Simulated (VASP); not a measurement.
# LiW5 in VASP: single point with PBE

Aim: the single point of LiW5 with PBE.

Everything below comes from runs of VASP 6.6.1. Logs are shortened: lines on timing, memory, paths and dates and some standing lists are left out, and cuts for length are marked.

### 1 The cell of the first run

The cell holds a slab with vacuum, 6 atoms: a = 3.160 Å, b = 3.160 Å, c = 26.295 Å, α = 90.00°, β = 90.00°, γ = 90.00°.

### 2 Single point, PBE

INCAR

```
PREC = Accurate
ENCUT = 520
EDIFF = 1E-7
ISMEAR = -1
SIGMA = 0.1
LREAL = False
LASPH = True
NELM = 80
ALGO = Normal
ISIF = 2
LWAVE = False
LCHARG = False
LDIPOL = True
IDIPOL = 3
DIPOL = 0.5 0.5 0.494
GGA = PE
NBANDS = 46
```

KPOINTS

```
Automatic mesh
0
Gamma
  10 10 1
```

POSCAR

```
LiW5
1.0
    3.1600000000      0.0000000000      0.0000000000
    0.0000000000      3.1600000000      0.0000000000
    0.0000000000      0.0000000000     26.2945174576
W Li
5 1
Direct
    0.0000000000      0.0000000000      0.3422766748
    0.5000000000      0.5000000000      0.4023652465
    0.0000000000      0.0000000000      0.4629530396
    0.5000000000      0.5000000000      0.5244352667
    0.0000000000      0.0000000000      0.5810420635
    0.5000000000      0.5000000000      0.6494764740
```

Potentials or basis: VASP PAW PBE potentials, release 64 (W_sv, Li_sv).

Run with:

```sh
$ cat potpaw_PBE.64/W_sv/POTCAR potpaw_PBE.64/Li_sv/POTCAR > POTCAR
$ mpirun -np 1 vasp_std > vasp.out
```

OUTCAR:

```text
PREC = Accurate
   ENCUT = 520
   EDIFF = 1E-7
   ISMEAR = -1
   LREAL = False
   LASPH = True
   NELM = 80
   ISIF = 2
   GGA = PE

 ion  position               nearest neighbor table
   1  0.000  0.000  0.342-   2 2.74   2 2.74   2 2.74   2 2.74   3 3.17
   2  0.500  0.500  0.402-   1 2.74   1 2.74   1 2.74   1 2.74   3 2.74   3 2.74   3 2.74   3 2.74
                             4 3.21
   3  0.000  0.000  0.463-   2 2.74   2 2.74   2 2.74   2 2.74   4 2.76   4 2.76   4 2.76   4 2.76
                             5 3.11   1 3.17
   4  0.500  0.500  0.524-   5 2.68   5 2.68   5 2.68   5 2.68   3 2.76   3 2.76   3 2.76   3 2.76
                             2 3.21
   5  0.000  0.000  0.581-   4 2.68   4 2.68   4 2.68   4 2.68   6 2.87   6 2.87   6 2.87   6 2.87
                             3 3.11
   6  0.500  0.500  0.649-   5 2.87   5 2.87   5 2.87   5 2.87

  LATTYP: Found a simple tetragonal cell.
 ALAT       =     3.1600000000
 C/A-ratio  =     8.3210498284

  Lattice vectors:

 A1 = (   3.1600000000,   0.0000000000,   0.0000000000)
 A2 = (   0.0000000000,   3.1600000000,   0.0000000000)
 A3 = (   0.0000000000,   0.0000000000,  26.2945174576)

Analysis of symmetry for initial positions (statically):
=====================================================================
 Subroutine PRICEL returns:
 Original cell was already a primitive cell.

 Routine SETGRP: Setting up the symmetry group for a
 simple tetragonal supercell.

 Subroutine GETGRP returns: Found  8 space group operations
 (whereof  8 operations were pure point group operations)
 out of a pool of 16 trial point group operations.

The static configuration has the point symmetry C_4v.

Analysis of symmetry for dynamics (positions and initial velocities):
=====================================================================
 Subroutine PRICEL returns:
 Original cell was already a primitive cell.

 Routine SETGRP: Setting up the symmetry group for a
 simple tetragonal supercell.

 Subroutine GETGRP returns: Found  8 space group operations
 (whereof  8 operations were pure point group operations)
 out of a pool of 16 trial point group operations.

The dynamic configuration has the point symmetry C_4v.

 Subroutine INISYM returns: Found  8 space group operations
 (whereof  8 operations are pure point group operations),
 and found     1 'primitive' translations

----------------------------------------------------------------------------------------

                                     Primitive cell

  volume of cell :     262.5665

  direct lattice vectors                    reciprocal lattice vectors
     3.160000000  0.000000000  0.000000000     0.316455696  0.000000000  0.000000000
     0.000000000  3.160000000  0.000000000     0.000000000  0.316455696  0.000000000
     0.000000000  0.000000000 26.294517458     0.000000000  0.000000000  0.038030742

  length of vectors
     3.160000000  3.160000000 26.294517458     0.316455696  0.316455696  0.038030742

  position of ions in fractional coordinates (direct lattice)
     0.000000000  0.000000000  0.342276675
     0.500000000  0.500000000  0.402365246
     0.000000000  0.000000000  0.462953040
     0.500000000  0.500000000  0.524435267
     0.000000000  0.000000000  0.581042063
     0.500000000  0.500000000  0.649476474

  ion indices of the primitive-cell ions
   primitive index   ion index
                 1           1
                 2           2
                 3           3
                 4           4
                 5           5
                 6           6

----------------------------------------------------------------------------------------

 KPOINTS: Automatic mesh

Automatic generation of k-mesh.
 Grid dimensions read from file:
 generate k-points for:   10   10    1

 Generating k-lattice:

  Cartesian coordinates                     Fractional coordinates (reciprocal lattice)
     0.031645570  0.000000000  0.000000000     0.100000000  0.000000000  0.000000000
     0.000000000  0.031645570  0.000000000     0.000000000  0.100000000  0.000000000
     0.000000000  0.000000000  0.038030742     0.000000000  0.000000000  1.000000000

  Length of vectors
     0.031645570  0.031645570  0.038030742

  Shift w.r.t. Gamma in fractional coordinates (k-lattice)
     0.000000000  0.000000000  0.000000000

 Subroutine IBZKPT returns following result:
 ===========================================

 Found     21 irreducible k-points:

 Following reciprocal coordinates:
            Coordinates               Weight
  0.000000  0.000000  0.000000      1.000000
  0.100000  0.000000  0.000000      4.000000
  0.200000  0.000000  0.000000      4.000000
  0.300000  0.000000  0.000000      4.000000
  0.400000  0.000000  0.000000      4.000000
  0.500000  0.000000  0.000000      2.000000
[... 13 lines left out ...]
  0.500000  0.400000  0.000000      4.000000
  0.500000  0.500000  0.000000      1.000000
   k-points           NKPTS =     21   k-points in BZ     NKDIM =     21   number of bands    NBANDS=     46
   number of dos      NEDOS =    301   number of ions     NIONS =      6
   total plane-waves  NPLWV = 112896
   dimension x,y,z NGX =    24 NGY =   24 NGZ =  196
   dimension x,y,z NGXF=    48 NGYF=   48 NGZF=  392
   ions per type =               5   1
   NGX,Y,Z   is equivalent  to a cutoff of  12.63, 12.63, 12.39 a.u.
   NGXF,Y,Z  is equivalent  to a cutoff of  25.25, 25.25, 24.78 a.u.
 SYSTEM =  unknown system
   PREC   = accura    normal or accurate (medium, high low for compatibility)
   ISTART =      0    job   : 0-new  1-cont  2-samecut
   ICHARG =      2    charge: 1-file 2-atom 10-const
   ISPIN  =      1    spin polarized calculation?
   LNONCOLLINEAR =      F non collinear calculations
   LSORBIT =      F    spin-orbit coupling
   LASPH  =      T    aspherical Exc in radial PAW
   ENCUT  =  520.0 eV  38.22 Ry    6.18 a.u.   5.88  5.88 48.89*2*pi/ulx,y,z
   NELM   =     80;   NELMIN=  2; NELMDL= -5     # of ELM steps
   EDIFF  = 0.1E-06   stopping-criterion for ELM
   LREAL  =      F    real-space projection
   EDIFFG = 0.1E-05   stopping-criterion for IOM
   NSW    =      0    number of steps for IOM
   IBRION =     -1    ionic relax: 0-MD 1-quasi-New 2-CG
   NFREE  =      0    steps in history (QN), initial steepest desc. (CG)
   ISIF   =      2    stress and relaxation
   ISYM   =      2    0-nonsym 1-usesym 2-fastsym
   POTIM  = 0.5000    time-step for ionic-motion
   TEBEG  =    0.0;   TEEND  =   0.0 temperature during run
   PSTRESS=    0.0 pullay stress
   NELECT =      73.0000    total number of electrons
   NUPDOWN=      -1.0000    fix difference up-down
   EMIN   =  10.00;   EMAX   =-10.00  energy-range for DOS
   EFERMI =   0.00;   METHOD = LEGACY
   ISMEAR =    -1;   SIGMA  =   0.10  broadening in eV -4-tet -1-fermi 0-gaus
   EFERMI_NEDOS =   21; number of points for ismear=-14 and -15
   IALGO  =     38    algorithm
   IMIX   =      4    mixing-type and parameters
     AMIX     =   0.40;   BMIX     =  1.00
     AMIX_MAG =   1.60;   BMIX_MAG =  1.00
  volume/ion in A,a.u.               =      43.76       295.31
  Fermi-wavevector in a.u.,A,eV,Ry     =   1.068487  2.019148 15.533294  1.141665
  Thomas-Fermi vector in A             =   2.204137
   LORBIT       =      0    0 simple, 1 ext, 2 COOP (PROOUT), +10 PAW based schemes
   GGA     = PE    functional components
   LHFCALC =     F    Hartree Fock is set to
   AEXX    =    0.0000 exact exchange contribution
   IVDW    =     0    specifies the selected vdW correction
   LEPSILON=     F    determine dielectric tensor
   LRPA    =     F    only Hartree local field effects (RPA)
 non-spin polarized calculation
  energy-cutoff  :      520.00
  volume of cell :      262.57
 maximum number of plane-waves:      7168
 NGX is ok and might be reduce to    24
   NGX = 11   NGY = 11   NGZ = 97

 dipolmoment           0.000000      0.000000      1.064824 electrons x Angstroem

 number of electron      72.9999991 magnetization

 dipolmoment           0.000000      0.000000     -0.062164 electrons x Angstroem

 Free energy of the ion-electron system (eV)
  ---------------------------------------------------
  ext. energy  EPLUGINS =         0.00000000
  ---------------------------------------------------
  free energy    TOTEN  =       -62.47932203 eV

  energy without entropy =      -62.28801400  energy(sigma->0) =      -62.38366801

 E-fermi :   1.1754     XC(G=0):  -5.4447

 val. band max:        1.1702912605   @ k =   0.5000   0.1000   0.0000
 cond. band min:       1.1782707025   @ k =   0.4000   0.1000   0.0000
 fundamental gap:      0.0079794420
 Fermi energy:         1.1754287540

 k-point     1 :       0.0000    0.0000    0.0000
  band No.  band energies     occupation
      1     -72.9026      2.00000
      2     -72.8423      2.00000
      3     -72.6495      2.00000
      4     -72.5798      2.00000
      5     -72.4125      2.00000
      6     -44.6396      2.00000
[... 38 lines left out ...]
     45       3.0328      0.00000
     46       4.0170      0.00000

 k-point     2 :       0.1000    0.0000    0.0000
  band No.  band energies     occupation
      1     -72.8990      2.00000
      2     -72.8406      2.00000
      3     -72.6511      2.00000
      4     -72.5767      2.00000
      5     -72.4150      2.00000
      6     -44.6391      2.00000
[... 38 lines left out ...]
     45       3.8559      0.00000
     46       3.9014      0.00000

 k-point     3 :       0.2000    0.0000    0.0000
  band No.  band energies     occupation
      1     -72.8896      2.00000
      2     -72.8360      2.00000
      3     -72.6558      2.00000
      4     -72.5679      2.00000
      5     -72.4222      2.00000
      6     -44.6380      2.00000
[... 38 lines left out ...]
     45       3.4799      0.00000
     46       3.8574      0.00000

 k-point     4 :       0.3000    0.0000    0.0000
  band No.  band energies     occupation
      1     -72.8778      2.00000
      2     -72.8297      2.00000
      3     -72.6628      2.00000
      4     -72.5551      2.00000
      5     -72.4327      2.00000
      6     -44.6366      2.00000
[... 773 lines left out ...]
     45       4.5202      0.00000
     46       4.7319      0.00000

 k-point    20 :       0.5000    0.4000    0.0000
  band No.  band energies     occupation
      1     -72.8564      2.00000
      2     -72.8131      2.00000
      3     -72.6641      2.00000
      4     -72.5283      2.00000
      5     -72.4401      2.00000
      6     -44.6310      2.00000
[... 38 lines left out ...]
     45       4.6636      0.00000
     46       4.9158      0.00000

 k-point    21 :       0.5000    0.5000    0.0000
  band No.  band energies     occupation
      1     -72.8555      2.00000
      2     -72.8123      2.00000
      3     -72.6633      2.00000
      4     -72.5274      2.00000
      5     -72.4393      2.00000
      6     -44.6306      2.00000
[... 38 lines left out ...]
     45       4.5847      0.00000
     46       4.6935      0.00000

------------------------ aborting loop because EDIFF is reached ----------------------------------------

 vacuum level on the upper side and lower side of the slab       (xc-potential included)        -0.568         0.538

  FORCE on cell =-STRESS in cart. coord.  units (eV):
  Direction    XX          YY          ZZ          XY          YZ          ZX
  --------------------------------------------------------------------------------------
  -------------------------------------------------------------------------------------
  Total       -3.7899590     -3.7899590     -1.8368141      0.0000000      0.0000000      0.0000000
  in kB      -23.1262771    -23.1262771    -11.2082138      0.0000000      0.0000000      0.0000000
  external PRESSURE =     -19.1535893 kB  Pullay stress =       0.0000000 kB

 VOLUME and BASIS-vectors are now :
 -----------------------------------------------------------------------------
  energy-cutoff  :      520.00
  volume of cell :      262.57
      direct lattice vectors                 reciprocal lattice vectors
     3.160000000  0.000000000  0.000000000     0.316455696  0.000000000  0.000000000
     0.000000000  3.160000000  0.000000000     0.000000000  0.316455696  0.000000000
     0.000000000  0.000000000 26.294517458     0.000000000  0.000000000  0.038030742

 POSITION                                       TOTAL-FORCE (eV/Angst)
 -----------------------------------------------------------------------------------
      0.00000      0.00000      9.00000        -0.000000      0.000000      1.253981
      1.58000      1.58000     10.58000        -0.000000      0.000000     -1.297899
      0.00000      0.00000     12.17313        -0.000000      0.000000     -0.000336
      1.58000      1.58000     13.78977        -0.000000     -0.000000     -0.001047
      0.00000      0.00000     15.27822        -0.000000      0.000000      0.042191
      1.58000      1.58000     17.07767         0.000000      0.000000      0.003109
 -----------------------------------------------------------------------------------
    total drift:                                0.000000      0.000000     -0.000445

  FREE ENERGIE OF THE ION-ELECTRON SYSTEM (eV)
  ---------------------------------------------------
  free  energy   TOTEN  =       -62.4793220308 eV

  energy  without entropy=      -62.2880139952  energy(sigma->0) =      -62.38366801

 vacuum level on the upper side and lower side of the slab         4.223         5.367
```

Wall time 14 min (1 thread of AMD EPYC 7R43 (Zen 3), shared host); peak memory 0.39 GiB.

Results:

* Free energy: -62.4793 eV
* Largest force: 1.298 eV/Å
* Band gap on the k mesh: zero (an odd number of electrons rules out a gap without spin polarisation)

Forces in eV/Å, atoms in the order of the input:
```
W    0.000  0.000  1.254
W    0.000  0.000 -1.298
W    0.000  0.000  0.000
W    0.000  0.000 -0.001
W    0.000  0.000  0.042
Li   0.000  0.000  0.003
```

Caveat: the cutoff is under 1.25 times the usual one of these potentials, so pressure, stress and relaxed cells hold a basis-set (Pulay) error; spin-orbit coupling is left out, which moves the levels of the heavy elements.
